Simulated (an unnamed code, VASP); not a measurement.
# SnSe2: VASP beside the unnamed code

Wanted: the spread between two codes on one cell, functional and k mesh. The cell is taken from a series of runs on this material, whose earlier steps may have relaxed, scaled, displaced or heated it; both programs get it as it stands.

Program: the unnamed code. Level of theory: plane waves, with VASP 6.6.1 beside it; PBE. Results are calculated unless marked as measured.

## Step 1: Set-up

The cell holds 3 atoms: 1 Sn and 2 Se. Cell: a = 3.752 Å, b = 3.840 Å, c = 29.927 Å, α = 90.0°, β = 90.0°, γ = 119.3°. Vacuum lies along c.

## Step 2: unnamed code: zone-centre phonons, PBE, pair 1

The unnamed code runs on its PAW soft_1 files.

Second derivatives magnify differences that forces hide, and they need a tight electronic threshold.

input.yaml

```yaml
crystal:
  lattice:
    - [3.7522781385, 0.0, 0.0]
    - [-1.8761390692, 3.350070299, 0.0]
    - [0.0, 0.0, 29.9272]
  atoms:
    - { symbol: Sn, position: [0.0, 0.0, 0.3341441899] }
    - { symbol: Se, position: [0.3321956822, 0.6643913645, 0.3880575271] }
    - { symbol: Se, position: [0.6678043178, 0.3356086355, 0.2802308527] }
  periodic: [true, true, false]
kpoints:
  mp_grid: { grid: [9, 9, 1] }
hamiltonian:
  xc: pbe
  pseudopotentials: { kind: paw, paw: { folder: soft_1 } }
scf:
  occupations: { method: fixed }
output:
  eigenvalues: true
phonons:
  method: dfpt
```

Command:

```bash
> dft run input.yaml --threads 4 --pin off --max-ram 16384MiB --backend cpu --events-out ev --progress --plain --runs-dir out
```

Numbers of over 12 decimals in the logs are rounded to 6 here.

The program printed:

```text
Warning: crystal.symmetry: narrowed to the stabiliser of the run's FFT grids — unitary ops 4 → 2. A phonons.method: dfpt run fills in the rows of the dynamical matrix that it does not solve by its symmetry operations, which is exact only for operations that map its FFT grids onto themselves: filled in by any other, the frequencies could depend on the order in which like atoms are typed, or, by more than the grids' own error, on where the crystal sits among the grids' points. Excluded: 2 operations. The run can therefore solve more perturbations, solve them on more k-points, or both, and cost more. [rest of the remark cut]
Engine: dft, aarch64-unknown-linux-gnu
Pseudopotentials: kind: paw
Pseudopotential: Sn, paw, valence charge 14, recommended cutoff 420 eV (normal), soft_1/Sn.paw
Pseudopotential: Se, paw, valence charge 16, recommended cutoff 420 eV (normal), soft_1/Se.paw
Functional definition: PBE
  parameter kappa = 0.804
  parameter beta = 0.066725
  exchange = pbe_x(kappa = kappa, mu = beta*pi^2/3)
  correlation = pbe_c(beta = beta)
Crystal: 3 atoms, lattice volume = 376.197 Å³
Basis set: ecut = 420 eV, 7389 PW (Γ), exchange–correlation on 54×54×432 points (8 copies of the dense FFT grid, shifted against one another)
Bands: 28, of which v1, the nominal top of the filled ones, is band 23 counted from 1 (22 counted from 0)
Symmetry: 4 space group operations
k-points: 25 of 81 (irreducible under 2 space group operations, time reversal used)
Non-local potential: Sn, projectors of the file, l = 0: 2, l = 1: 2, l = 2: 2, l = 3: 1
Non-local potential: Se, projectors of the file, l = 0: 2, l = 1: 2, l = 2: 3, l = 3: 1
PAW form: soft (Blöchl's): semilocal exchange-correlation on the pseudo side does not see the compensation charge
PAW one-centre angular grid: Sn, 590 points (default); XC on 64 Gauss nodes
PAW one-centre angular grid: Se, 590 points (default); XC on 64 Gauss nodes
Initial density: superposition of atomic densities (neutral atoms: chi_scale 0, normalization atom)
Initial wavefunctions: pseudopotential atomic-orbital guess
Functional: x = pbe(κ = 0.804, μ = 0.219515), c = pbe(β = 0.066725)
iter 1 solved again at ethr=2.23e-3 eV; its pass at ethr=3.10e-3 eV (dr2=1.03e0 eV) is discarded
SCF iter   1: F=—  HF=-16963.736576 eV  |F-HF|=—  |Δ(HF+E_count)|=         —  Δρ=1.35e-2  dr2=1.03e0  ethr=2.23e-3  ⟨swp⟩=1.6  Hψ=3867  notcnv=0  defer=67
preconditioner: auto → Resta (q_TF=auto, 1.922 Å⁻¹)  ε∞=1.4  [insulator: Δε(μ)=0.950 eV  Ē_g=15.765 eV  n_scr=32 (ndim 8)  ℏωp=9.8 eV  f_vac=0.765  ε∞_Penn≈1.4  vacuum switching on, ρ_ref=1.8e-2 e/Å³]
SCF iter   2: F=—  HF=-16963.482306 eV  |F-HF|=—  |Δ(HF+E_count)|=   2.54e-1  Δρ=5.94e-3  dr2=1.61e-1  ethr=2.23e-3  ⟨swp⟩=4.5  Hψ=1279  notcnv=0  defer=74
SCF iter   3: F=—  HF=-16963.462806 eV  |F-HF|=—  |Δ(HF+E_count)|=   1.95e-2  Δρ=3.14e-3  dr2=4.07e-2  ethr=3.51e-4  ⟨swp⟩=3.6  Hψ=1281  notcnv=0  defer=75
SCF iter   4: F=—  HF=-16963.458915 eV  |F-HF|=—  |Δ(HF+E_count)|=   3.89e-3  Δρ=9.28e-4  dr2=2.55e-3  ethr=8.85e-5  ⟨swp⟩=3.5  Hψ=1052  notcnv=0  defer=75
SCF iter   5: F=—  HF=-16963.459196 eV  |F-HF|=—  |Δ(HF+E_count)|=   2.80e-4  Δρ=1.58e-4  dr2=6.53e-5  ethr=5.54e-6  ⟨swp⟩=3.1  Hψ=1139  notcnv=0  defer=75
SCF iter   6: F=—  HF=-16963.459226 eV  |F-HF|=—  |Δ(HF+E_count)|=   3.01e-5  Δρ=4.09e-5  dr2=5.94e-6  ethr=1.42e-7  ⟨swp⟩=3.5  Hψ=1569  notcnv=0  defer=75
SCF iter   7: F=—  HF=-16963.459228 eV  |F-HF|=—  |Δ(HF+E_count)|=   2.43e-6  Δρ=1.19e-5  dr2=3.66e-7  ethr=1.29e-8  ⟨swp⟩=3.0  Hψ=1151  notcnv=0  defer=75
SCF iter   8: F=—  HF=-16963.459270 eV  |F-HF|=—  |Δ(HF+E_count)|=   4.19e-5  Δρ=1.80e-6  dr2=2.11e-8  ethr=7.95e-10  ⟨swp⟩=3.3  Hψ=1419  notcnv=0  defer=75
SCF iter   9: F=—  HF=-16963.459270 eV  |F-HF|=—  |Δ(HF+E_count)|=   3.09e-9  Δρ=3.68e-7  dr2=4.87e-10  ethr=4.58e-11  ⟨swp⟩=3.0  Hψ=1390  notcnv=0  defer=75
SCF iter  10: F=-16963.459270 eV  HF=-16963.459270 eV  |F-HF|=6.55e-11  |Δ(HF+E_count)|=  6.69e-10  Δρ=8.50e-8  dr2=3.77e-11  ethr=1.00e-12  ⟨swp⟩=28.5  Hψ=7233  notcnv=0
SCF 1 converged in 10 iterations: F = -16963.459270 eV  dr2 = 3.77e-11
  greatest PAW one-centre occupation: 1.000 electrons in one spin orbital (limit 2), on the Se atom at site 2 (counted from 0), in its partial waves of l = 2
DFPT response loops at Γ: preconditioner auto → none (the input reference at scf.mixing.eps_inf says where Resta's filter doesn't serve); β = 0.50; Broyden in place of MSR1
SCF converged after 10 iterations
Free energy (F): -16963.459270 eV
Harris-Foulkes:  -16963.459270 eV  (|F-HF|=6.55e-11)
Internal energy: -16963.459270 eV  (E = F + TS)
E sigma→0 (E₀):  -16963.459270 eV
Fermi energy:    -5.815534 eV
--- Per-component energies (eV) ---
  E_band       = -1498.128508
  E_kinetic    = 389.197811
  E_local      = -95301.576607  (includes V_loc(G=0)·N_el)
  E_nonlocal   = -563.631096
  E_hartree    = 47470.398308
  E_xc         = -295.053138
  E_vxc        = -259.775985  (∫ρ·V_xc dr)
  E_paw        = -8631.783835  (= ΣΔE_a)
  E_vpaw       = -703.139360  (= ΣTr[D̂ρ^β])
  E_aug_tail   = -0.000468  (compensation charges beyond the density's cutoff)
  E_ewald      = 39968.989754
  E_smearing   = -0.000000  (= −TS)
  E_closure    = -0.000000  (closes the sum)
  Σ components = -16963.459270   (vs F -16963.459270, Δ=0.00e0)
--- Band table (eV; the first three rows and the last of 25) ---
  k-point 0: bands = [... 19 lower, -6.4298, -6.2612, -6.0558, -5.8851, -4.3059, -2.7871, -1.3600 (-1.3600°), -1.1329, ... 1 higher]
  k-point 1: bands = [... 19 lower, -7.1228, -6.6117, -6.6007, -5.8155, -3.7706, -2.0341, -1.5998 (-1.5998°), -0.8769, ... 1 higher]
  k-point 2: bands = [... 19 lower, -7.7290, -7.1500, -6.8801, -5.8773, -3.8498, -1.8131, -0.6476 (-0.6476°), -0.3876, ... 1 higher]
  k-point 24: bands = [... 19 lower, -9.1461, -7.9917, -7.2090, -6.4806, -4.0574, -1.3104, -0.6267, -0.0834, ... 1 higher]
  ° read free of the cell's end (the report's vacuum.weakly_bound_levels)
--- Phonons (Γ-DFPT): 9 representative perturbations + reference, on 25 of 81 k-points (Σ response iterations 32) ---
  ASR residual: 1.514e-4 → 0.000e0 eV/Å²; symmetrization residual: 1.975e-5 eV/Å²
  The last average, over the group as it would stand without the narrowing to the FFT grids, took up to 2.757e-6 eV/Å² of the zone centre's force constants
  ASR residual per site (eV/Å²): 1.51e-4 6.33e-5 5.89e-5
  Γ frequencies (cm⁻¹): 0.00 0.00 0.00 104.55 106.83 137.51 146.72 181.54 255.21
  non-analytic LO–TO correction: not included (Born effective charges unavailable; polar crystals: no LO–TO splitting at Γ)
```

Elapsed: 65 s, on 4 threads of Arm Neoverse V2, shared host; peak memory 1.4 GiB.

The column dr2 measures how far the density is from self-consistency, as an energy; F and HF (Harris–Foulkes) agree once it is small.

(Part 1 of 3 ends here.)

[Lines on the potential files, build, host, timing and source positions are cut from VASP's logs without a mark.]

[Logs are printed without paths, hosts, clocks, repeated set-up lines and the standing remarks that a program may print on its own settings, such as how far it seeks lower states.]

[Hosts, paths, dates, database ids (printed as entryN), source tags and the programs' standing remarks are cut or masked in the printed files.]

[VASP runs that did not converge can be left out without a line of their own.]
